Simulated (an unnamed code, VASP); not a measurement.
# TiS2 (bilayer of 1T-TiS2 monolayer) in two plane-wave programs

Wanted: the spread between two codes on one cell, functional and k mesh.

Calculated with the unnamed code; plane waves, with VASP 6.6.1 beside it; single point at PBE with D3(BJ) and band structure at PBE with D3(BJ).

### Step 1. The structure

The cell holds 6 atoms: 2 Ti and 4 S. Its edges and angles: a = 3.358 Å, b = 3.358 Å, c = 25.845 Å, α = 90.0°, β = 90.0°, γ = 120.0°. As first built, before any earlier steps moved the atoms: upper sheet turned by 180 degrees, shifted by (0.00, 0.00). Vacuum lies along c.

### Step 2. The unnamed code: single point, PBE with D3(BJ)

The unnamed code runs on its default PAW (the set named soft_2) files.

With cell and atoms fixed, the geometry can't cause a difference; cores, projectors, grids and the points listed under the comparison can.

The input, input.yaml:

```yaml
crystal:
  lattice:
    - [3.3581736348, 0.0, 0.0]
    - [-1.6790868174, 2.908263678, 0.0]
    - [0.0, 0.0, 25.845171036]
  atoms:
    - { symbol: Ti, position: [0.0, 0.0, 0.38445452] }
    - { symbol: Ti, position: [0.0, 0.0, 0.61554548] }
    - { symbol: S, position: [0.33333333, 0.66666667, 0.32888155] }
    - { symbol: S, position: [0.66666667, 0.33333333, 0.44002748] }
    - { symbol: S, position: [0.66666667, 0.33333333, 0.55997252] }
    - { symbol: S, position: [0.33333333, 0.66666667, 0.67111845] }
hamiltonian:
  xc: pbe
  pseudopotentials: { kind: paw }
  dispersion: d3bj
kpoints:
  mp_grid: { grid: [12, 12, 1] }
scf:
  occupations: { method: gaussian, width: 0.03 }
  n_extra_bands: 5
efield:
  axis: 3
  dipole_correction: true
  ramp_width: 0.04
output:
  forces: true
  eigenvalues: true
```

On the command line:

```
dft run input.yaml --threads 4 --pin off --max-ram 9216MiB --backend cpu --events-out ev --progress --plain --runs-dir out
```

Numbers of over 12 decimals in the logs are rounded to 6 here.

Log:

```text
scf.n_extra_bands = 5 over 24 filled bands (N_el = 48.0): the run solves 29 bands
Engine: dft, x86_64-unknown-linux-gnu
Pseudopotentials: kind: paw
Pseudopotential: Ti, paw, valence charge 12, recommended cutoff 420 eV (normal), Ti.paw
Pseudopotential: S, paw, valence charge 6, recommended cutoff 420 eV (normal), S.paw
Functional definition: PBE
  parameter kappa = 0.804
  parameter beta = 0.066725
  exchange = pbe_x(kappa = kappa, mu = beta*pi^2/3)
  correlation = pbe_c(beta = beta)
Crystal: 6 atoms, lattice volume = 252.416 Å³
Basis set: ecut = 420 eV, 4995 PW (Γ), exchange–correlation on 48×48×360 points (8 copies of the dense FFT grid, shifted against one another)
Bands: 29, of which v1, the nominal top of the filled ones, is band 24 counted from 1 (23 counted from 0)
Symmetry: 6 space group operations
k-points: 19 of 144 (time reversal used)
Non-local potential: Ti, projectors of the file, l = 0: 3, l = 1: 2, l = 2: 3, l = 3: 1
Non-local potential: S, projectors of the file, l = 0: 2, l = 1: 2, l = 2: 2
PAW form: soft (Blöchl's): semilocal exchange-correlation on the pseudo side does not see the compensation charge
PAW one-centre angular grid: Ti, 590 points (default); XC on 64 Gauss nodes
PAW one-centre angular grid: S, 110 points (default); XC on 64 Gauss nodes
Initial density: superposition of atomic densities (neutral atoms: chi_scale 0, normalization atom), corrected by the library's trained network
Initial wavefunctions: pseudopotential atomic-orbital guess
Functional: x = pbe(κ = 0.804, μ = 0.219515), c = pbe(β = 0.066725)
SCF iter   1: F=—  HF=-8617.234956 eV  |F-HF|=—  |Δ(HF+E_count)|=         —  Δρ=2.14e-3  dr2=2.61e-2  ethr=1.77e-3  p=0.000 e·Å  D=1.48e-13 V/Å  ΔV_dip=-0.00 eV  dr2_dipole=9.53e-7  V_vac-E_F(+/−)=5.84/5.84 eV  ⟨swp⟩=7.3  Hψ=2654  notcnv=0
efield: sawtooth ramp at fractional position 0.9800 (placed from the atoms, in the widest stretch of the axis that holds none; the zero of the levels goes with the place), width 0.0400; the density the first Hamiltonian is built on has a dipole p = 0.000 e·Å; the dipole correction subtracts the counter field D = 1.48e-13 V/Å, which shifts the + side's vacuum level by -0.00 eV against the − side's; the planar-averaged density in the ramp window peaks in size at 2.4e-5 e/Å³
preconditioner: auto → LDOS  [insulator: Δε(μ)=0.052 eV  Ē_g=6.532 eV  σ=0.030 eV  W_gap=0.75  n_scr=16 (ndim 8)  ℏωp=13.2 eV  f_vac=0.529  D(μ)=1.31/eV (n_scr^D=6)  ε∞_Penn≈5.1  β→1.0]
SCF iter   2: F=—  HF=-8617.239514 eV  |F-HF|=—  |Δ(HF+E_count)|=   4.56e-3  Δρ=2.88e-3  dr2=5.32e-2  ethr=5.44e-5  p=0.000 e·Å  D=5.49e-5 V/Å  ΔV_dip=-0.00 eV  dr2_dipole=9.90e-7  V_vac-E_F(+/−)=5.95/5.96 eV  ⟨swp⟩=3.5  Hψ=1333  notcnv=0  defer=17
SCF iter   3: F=—  HF=-8617.234325 eV  |F-HF|=—  |Δ(HF+E_count)|=   5.19e-3  Δρ=9.29e-4  dr2=4.13e-3  ethr=5.44e-5  p=0.000 e·Å  D=1.50e-5 V/Å  ΔV_dip=-0.00 eV  dr2_dipole=3.23e-8  V_vac-E_F(+/−)=5.83/5.83 eV  ⟨swp⟩=2.4  Hψ=849  notcnv=0  defer=17
SCF iter   4: F=—  HF=-8617.233837 eV  |F-HF|=—  |Δ(HF+E_count)|=   4.88e-4  Δρ=1.96e-4  dr2=8.14e-4  ethr=8.60e-6  p=0.000 e·Å  D=1.64e-5 V/Å  ΔV_dip=-0.00 eV  dr2_dipole=6.33e-8  V_vac-E_F(+/−)=5.83/5.83 eV  ⟨swp⟩=2.0  Hψ=779  notcnv=0  defer=17
SCF iter   5: F=—  HF=-8617.233766 eV  |F-HF|=—  |Δ(HF+E_count)|=   7.15e-5  Δρ=5.64e-5  dr2=1.71e-5  ethr=1.70e-6  p=0.000 e·Å  D=1.28e-5 V/Å  ΔV_dip=-0.00 eV  dr2_dipole=4.53e-8  V_vac-E_F(+/−)=5.84/5.84 eV  ⟨swp⟩=2.1  Hψ=730  notcnv=0  defer=17
SCF iter   6: F=—  HF=-8617.233652 eV  |F-HF|=—  |Δ(HF+E_count)|=   1.14e-4  Δρ=1.63e-5  dr2=7.03e-7  ethr=3.57e-8  p=0.000 e·Å  D=7.36e-6 V/Å  ΔV_dip=-0.00 eV  dr2_dipole=1.59e-8  V_vac-E_F(+/−)=5.84/5.84 eV  ⟨swp⟩=2.6  Hψ=840  notcnv=0  defer=17
SCF iter   7: F=-8617.233653 eV  HF=-8617.233653 eV  |F-HF|=1.94e-7  |Δ(HF+E_count)|=   1.22e-6  Δρ=4.66e-6  dr2=6.47e-8  ethr=2.08e-10  p=0.000 e·Å  D=5.16e-6 V/Å  ΔV_dip=-0.00 eV  dr2_dipole=9.17e-9  V_vac-E_F(+/−)=5.84/5.84 eV  ⟨swp⟩=10.5  Hψ=2758  notcnv=0
SCF 1 converged in 7 iterations: F = -8617.233653 eV  dr2 = 6.47e-8
  greatest PAW one-centre occupation: 0.999 electrons in one spin orbital (limit 2), on the Ti atom at site 1 (counted from 0), in its partial waves of l = 0
SCF converged after 7 iterations
Free energy (F): -8617.233653 eV
Harris-Foulkes:  -8617.233653 eV  (|F-HF|=1.94e-7)
Internal energy: -8617.233059 eV  (E = F + TS)
E sigma→0 (E₀):  -8617.233356 eV
Entropy (-TS):   -0.000594 eV (-0.099 meV/atom)
Fermi energy:    0.342175 eV
Dipole field:    D = -0.000110 V/Å  (p = -0.000153 e·Å, saw-weighted, corrected)
Work function:   Φ+ = 5.8394 eV   Φ− = 5.8366 eV
Levels:          The Fermi level and band energies are counted from a zero that moves with the ramp; work functions are not
--- Per-component energies (eV) ---
  E_band       = -784.931720
  E_kinetic    = 972.825745
  E_local      = -33368.703341  (includes V_loc(G=0)·N_el)
  E_nonlocal   = 125.685459
  E_hartree    = 16219.566501
  E_xc         = -585.586634
  E_vxc        = -596.489776  (∫ρ·V_xc dr)
  E_paw        = -4493.859212  (= ΣΔE_a)
  E_vpaw       = -357.396390  (= ΣTr[D̂ρ^β])
  E_aug_tail   = 0.000274  (compensation charges beyond the density's cutoff)
  E_efield     = 0.000000  (sawtooth field / dipole correction)
  E_vefield    = 0.000000  (∫n·V_field dr)
  E_ewald      = 12514.793107
  E_disp       = -1.954959  (pairwise vdW)
  E_smearing   = -0.000594  (= −TS)
  E_closure    = -0.000000  (closes the sum)
  Σ components = -8617.233653   (vs F -8617.233653, Δ=0.00e0)
--- Forces (eV/Å), atoms counted from 1 ---
  atom   1  Ti     0.00000000     0.00000000     0.13445150
  atom   2  Ti    -0.00000000     0.00000000    -0.13451074
  atom   3  S      0.00000000    -0.00000000    -0.02429594
  atom   4  S      0.00000000     0.00000000    -0.20851704
  atom   5  S      0.00000000     0.00000000     0.20856314
  atom   6  S      0.00000000    -0.00000000     0.02432242
  max |Σ_I F_I| component: 1.33e-5 eV/Å
--- Band table (eV; the first three rows and the last of 19) ---
  k-point 0: bands = [... 20 lower, 0.4489, 0.4489, 0.5627, 0.5627, 0.9283, 0.9283, 0.9331, 0.9331, ... 1 higher]
  k-point 1: bands = [... 20 lower, -0.2763, -0.1761, 0.0497, 0.1293, 1.0535, 1.1342, 1.3094, 1.3507, ... 1 higher]
  k-point 2: bands = [... 20 lower, -1.0510, -0.4432, -0.3681, -0.1527, 0.9434, 1.0852, 1.7343, 1.7849, ... 1 higher]
  k-point 18: bands = [... 20 lower, -2.2421, -2.0527, -2.0326, -1.4581, 1.7014, 1.7057, 1.9900, 2.0371, ... 1 higher]
```

It took 4 s on 4 threads of Intel Xeon Platinum 8259CL at 2.50GHz (Skylake/Cascade Lake), shared host; peak memory 0.58 GiB; 14 s of CPU time.

### Step 3. VASP: single point, PBE with D3(BJ)

The same cell, functional, mesh and smearing now go to VASP, with its own data sets and cutoff.

Lines of VASP's logs that name or quote its potential files are left out.

The input, INCAR:

```
SYSTEM = TiS2
PREC = Normal
ENCUT = 350
EDIFF = 1E-05
NELM = 120
ISMEAR = 0
SIGMA = 0.03
LREAL = .FALSE.
ALGO = Fast
GGA = PE
IVDW = 12
NBANDS = 22
LASPH = .TRUE.
LORBIT = 11
LWAVE = .FALSE.
LCHARG = .FALSE.
KPAR = 4
IDIPOL = 3
LDIPOL = .TRUE.
DIPOL = 0.5 0.5 0.5
```

The input, POSCAR:

```
TiS2
1.0
    3.3581736348      0.0000000000      0.0000000000
   -1.6790868174      2.9082636780      0.0000000000
    0.0000000000      0.0000000000     25.8451710360
Ti S
2 4
Direct
    0.0000000000      0.0000000000      0.3844545200
    0.0000000000      0.0000000000      0.6155454800
    0.3333333300      0.6666666700      0.3288815500
    0.6666666700      0.3333333300      0.4400274800
    0.6666666700      0.3333333300      0.5599725200
    0.3333333300      0.6666666700      0.6711184500
```

The input, KPOINTS:

```
Automatic mesh
0
Gamma
12 12 1
0 0 0
```

PAW data sets: Ti and S (PBE family, release 64).

On the command line:

```
mpirun -np 4 vasp_std
```

Log:

```text
[banner, memory and clock lines left out]
running    4 mpi-ranks, on    1 nodes
 distrk:  each k-point on    1 cores,    4 groups
 distr:  one band on    1 cores,    1 groups

 POSCAR found type information on POSCAR TiS
 POSCAR found :  2 types and       6 ions
 LDA part: xc-table for (Slater+PW92), standard interpolation
 POSCAR, INCAR and KPOINTS ok, starting setup
 FFT: planning ... GRIDC
 FFT: planning ... GRID_SOFT
 FFT: planning ... GRID
 WAVECAR not read
 entering main loop
       N       E                     dE             d eps       ncg     rms          rms(c)
DAV:   1     0.241244752773E+03    0.24124E+03   -0.89899E+03   836   0.833E+02
DAV:   2    -0.337530892254E+01   -0.24462E+03   -0.23570E+03  1198   0.216E+02
DAV:   3    -0.453512594394E+02   -0.41976E+02   -0.40477E+02  1126   0.979E+01
DAV:   4    -0.468601016058E+02   -0.15088E+01   -0.15033E+01  1026   0.215E+01
DAV:   5    -0.469045389757E+02   -0.44437E-01   -0.44402E-01  1078   0.396E+00    0.261E+01
RMM:   6    -0.407264403412E+02    0.61781E+01   -0.49681E+01   873   0.411E+01    0.877E+00
RMM:   7    -0.399721138104E+02    0.75433E+00   -0.12379E+01   836   0.269E+01    0.115E+01
RMM:   8    -0.395162139045E+02    0.45590E+00   -0.73709E+00   851   0.190E+01    0.544E+00
RMM:   9    -0.394177469232E+02    0.98467E-01   -0.12745E+00   852   0.963E+00    0.221E+00
RMM:  10    -0.394399134387E+02   -0.22167E-01   -0.48905E-01  1037   0.292E+00    0.136E+00
RMM:  11    -0.394410236677E+02   -0.11102E-02   -0.66605E-02  1017   0.135E+00    0.320E-01
RMM:  12    -0.394438058273E+02   -0.27822E-02   -0.20507E-02  1081   0.702E-01    0.318E-01
RMM:  13    -0.394430244750E+02    0.78135E-03   -0.29595E-03  1077   0.283E-01    0.235E-01
RMM:  14    -0.394427016554E+02    0.32282E-03   -0.52494E-03  1048   0.301E-01    0.138E-01
RMM:  15    -0.394427775869E+02   -0.75932E-04   -0.63553E-04  1030   0.171E-01    0.584E-02
RMM:  16    -0.394429418397E+02   -0.16425E-03   -0.34813E-04  1101   0.884E-02    0.309E-02
RMM:  17    -0.394429512263E+02   -0.93866E-05   -0.15005E-04   970   0.628E-02    0.242E-02
RMM:  18    -0.394430776020E+02   -0.12638E-03   -0.20902E-04   955   0.572E-02    0.277E-02
RMM:  19    -0.394430767425E+02    0.85943E-06   -0.19710E-05   606   0.313E-02
   1 F= -.41397797E+02 E0= -.41397500E+02  d E =-.594932E-03
```

Parts of OUTCAR (step 3):

```text
ion  position               nearest neighbor table
   1  0.000  0.000  0.384-   4 2.41   4 2.41   4 2.41   3 2.41   3 2.41   3 2.41
   2  0.000  0.000  0.616-   5 2.41   5 2.41   5 2.41   6 2.41   6 2.41   6 2.41
   3  0.333  0.667  0.329-   1 2.41   1 2.41   1 2.41
   4  0.667  0.333  0.440-   1 2.41   1 2.41   1 2.41
   5  0.667  0.333  0.560-   2 2.41   2 2.41   2 2.41
   6  0.333  0.667  0.671-   2 2.41   2 2.41   2 2.41

  LATTYP: Found a hexagonal cell.
 ALAT       =     3.3581736348
 C/A-ratio  =     7.6961985432

 Subroutine GETGRP returns: Found 12 space group operations
 (whereof 12 operations were pure point group operations)

The static configuration has the point symmetry D_3h.

 Found     19 irreducible k-points:

   k-points           NKPTS =     19   k-points in BZ     NKDIM =     19   number of bands    NBANDS=     22

   dimension x,y,z NGX =    16 NGY =   16 NGZ =  120
   dimension x,y,z NGXF=    32 NGYF=   32 NGZF=  240

   ENCUT  =  350.0 eV  25.72 Ry    5.07 a.u.   5.12  5.12 39.42*2*pi/ulx,y,z

   NELECT =      32.0000    total number of electrons

 k-points in reciprocal lattice and weights: Automatic mesh
   0.00000000  0.00000000  0.00000000       0.007
   0.08333333  0.00000000  0.00000000       0.042
   0.16666667  0.00000000  0.00000000       0.042
   0.25000000 -0.00000000  0.00000000       0.042
   0.33333333  0.00000000  0.00000000       0.042
   0.41666667 -0.00000000  0.00000000       0.042
   0.50000000 -0.00000000  0.00000000       0.021
   0.08333333  0.08333333  0.00000000       0.042
   0.16666667  0.08333333  0.00000000       0.083
[...]
0.33333333  0.25000000  0.00000000       0.083
   0.33333333  0.33333333  0.00000000       0.014

 dipolmoment           0.000000      0.000000      0.000000 electrons x Angstroem

 average (electrostatic) potential at core
       1 -31.9258       2 -31.9258       3 -92.5666       4 -92.6667       5 -92.6667
       6 -92.5666

 E-fermi :  -1.5042

 k-point     1 :       0.0000    0.0000    0.0000
  band No.  band energies     occupation
    ...
      8      -4.1093      2.00000
      9      -4.0792      2.00000
     10      -4.0792      2.00000
     11      -3.4402      2.00000
     12      -2.2934      2.00000
     13      -1.3315      0.00000
     14      -1.3315      0.00000
     15      -1.2158      0.00000
     16      -1.2158      0.00000
     17      -0.9386      0.00000
    ...

 k-point     2 :       0.0833    0.0000    0.0000
  band No.  band energies     occupation
    ...
     12      -2.1337      2.00000
     13      -2.0717      2.00000
     14      -1.9716      2.00000
     15      -1.7511      2.00000
     16      -1.6737      2.00000
     17      -0.8063      0.00000
     18      -0.7209      0.00000
     19      -0.5406      0.00000
     20      -0.4958      0.00000
     21      -0.3260      0.00000
    ...

 k-point     3 :       0.1667    0.0000    0.0000
  band No.  band energies     occupation
    ...
     12      -3.1321      2.00000
     13      -2.8504      2.00000
     14      -2.2446      2.00000
     15      -2.1704      2.00000
     16      -1.9543      2.00000
     17      -0.9143      0.00000
     18      -0.7721      0.00000
     19      -0.1248      0.00000
     20      -0.0722      0.00000
     21      -0.0124      0.00000
    ...

 Edisp (eV)   -1.95472

  Total      -0.22970    -0.22970     0.03655     0.00000     0.00000     0.00000
  in kB      -1.45801    -1.45801     0.23203     0.00000     0.00000     0.00000
  external pressure =       -0.89 kB  Pullay stress =        0.00 kB

  energy-cutoff  :      350.00
  volume of cell :      252.42
      direct lattice vectors                 reciprocal lattice vectors
     3.358173635  0.000000000  0.000000000     0.297780910  0.171923888  0.000000000
    -1.679086817  2.908263678  0.000000000     0.000000000  0.343847777  0.000000000
     0.000000000  0.000000000 25.845171036     0.000000000  0.000000000  0.038691947

 POSITION                                       TOTAL-FORCE (eV/Angst)
 -----------------------------------------------------------------------------------
      0.00000      0.00000      9.93629        -0.000000     -0.000000      0.136331
      0.00000      0.00000     15.90888        -0.000000     -0.000000     -0.136331
     -0.00000      1.93884      8.50000        -0.000000     -0.000000     -0.026428
      1.67909      0.96942     11.37259         0.000000      0.000000     -0.204745
      1.67909      0.96942     14.47259        -0.000000      0.000000      0.204745
     -0.00000      1.93884     17.34517         0.000000      0.000000      0.026428
 -----------------------------------------------------------------------------------
    total drift:                               -0.000002      0.000001      0.000000

  FREE ENERGIE OF THE ION-ELECTRON SYSTEM (eV)
  ---------------------------------------------------
  free  energy   TOTEN  =       -41.3977970193 eV

  energy  without entropy=      -41.3972020878  energy(sigma->0) =      -41.39749955

 vacuum level on the upper side and lower side of the slab         3.993         3.993

 total charge
# of ion       s       p       d       tot
------------------------------------------
    1        0.458   0.806   2.466   3.730
    2        0.458   0.806   2.466   3.730
    3        1.359   2.367   0.000   3.726
    4        1.361   2.367   0.000   3.728
    5        1.361   2.367   0.000   3.728
    6        1.359   2.367   0.000   3.726
--------------------------------------------------
tot          6.358  11.080   4.931  22.369

[... 3 further parts left out ...]
```

This run has no spin polarisation, although Ti can carry a moment. The data set Ti keeps the semicore shell frozen, which is cheaper and a little less accurate.

### Step 4. Side by side

Known differences besides the PAW data sets themselves: the data sets hold 48 valence electrons in the unnamed code (default PAW (the set named soft_2) files) and 32 in VASP; the cutoff is 420 eV in the unnamed code and 350 eV in VASP (PREC = Normal). Total energies have different zeros and are not compared.

Forces (eV/Å; atoms numbered as in POSCAR):

| atom | unnamed code x, y, z | VASP x, y, z |
| --- | --- | --- |
| Ti1 | 0.000, 0.000, 0.134 | 0.000, 0.000, 0.136 |
| Ti2 | 0.000, 0.000, -0.135 | 0.000, 0.000, -0.136 |
| S3 | 0.000, 0.000, -0.024 | 0.000, 0.000, -0.026 |
| S4 | 0.000, 0.000, -0.209 | 0.000, 0.000, -0.205 |
| S5 | 0.000, 0.000, 0.209 | 0.000, 0.000, 0.205 |
| S6 | 0.000, 0.000, 0.024 | 0.000, 0.000, 0.026 |

The forces differ by 1.6 meV/Å r.m.s., which is 1.9 % of the r.m.s. force of 0.08 eV/Å (both taken over all components).

(Continued in part 2 of 2.)

[Lines on the potential files, build, host, timing and source positions are cut from VASP's logs without a mark.]

[Logs are printed without paths, hosts, clocks, repeated set-up lines and the standing remarks that a program may print on its own settings, such as how far it seeks lower states.]

[Hosts, paths, dates, database ids (printed as entryN), source tags and the programs' standing remarks are cut or masked in the printed files.]
